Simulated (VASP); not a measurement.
Wanted: the native input for a VASP 6.6.1 run.

```yaml
Task: single point
Functional: PBE
Dispersion: D3(BJ)
Potentials_or_basis: VASP PAW PBE potentials, release 64 (Ge_d, Cl)
Cutoff: 520 eV
k_mesh: 9 × 9 × 1
Occupations: gaussian, width 0.1 eV
Spin: no spin polarisation
Dipole_correction: yes
Further_INCAR_settings: ALGO = Fast; EDIFF = 1e-06; NBANDS = 21
```

The structure of GeCl2 lies in POSCAR:

```
GeCl2
1.0
    2.8837712000      0.0000000000      0.0000000000
   -1.4418856000      2.4974191179      0.0000000000
    0.0000000000      0.0000000000     32.0000000000
Ge Cl
1 2
Direct
    0.0000000000      0.0000000000      0.5000000000
    0.3333333333      0.6666666667      0.5423023007
    0.3333333333      0.6666666667      0.4576976993
```

The cell was built by a generator and needn't be a form met in nature.

The input as run:

INCAR

```
PREC = Accurate
ENCUT = 520
EDIFF = 1E-6
ISMEAR = 0
SIGMA = 0.1
LREAL = F
LASPH = T
NELM = 100
ALGO = Fast
ISIF = 2
LWAVE = F
LCHARG = F
LDIPOL = T
IDIPOL = 3
DIPOL = 0.5 0.5 0.500
GGA = PE
IVDW = 12
NBANDS = 21
```

KPOINTS

```
regular mesh
0
Gamma
  9 9 1
```

Potentials or basis: VASP PAW PBE potentials, release 64 (Ge_d, Cl).

The run is started by

```console
$ cat potpaw_PBE.64/Ge_d/POTCAR potpaw_PBE.64/Cl/POTCAR > POTCAR
$ mpirun -np 1 vasp_std > vasp.out
```

It gave:

```yaml
Largest_force: 10.097 eV/Å
Band_gap_on_the_k_mesh: none (metal or under the smearing width)
Dispersion_energy_per_atom: -0.284 eV
```

It took 2.8 min on 1 thread of Intel(R) Xeon(R) Platinum 8488C (Sapphire Rapids), with other jobs on the host, peak memory 0.35 GiB.
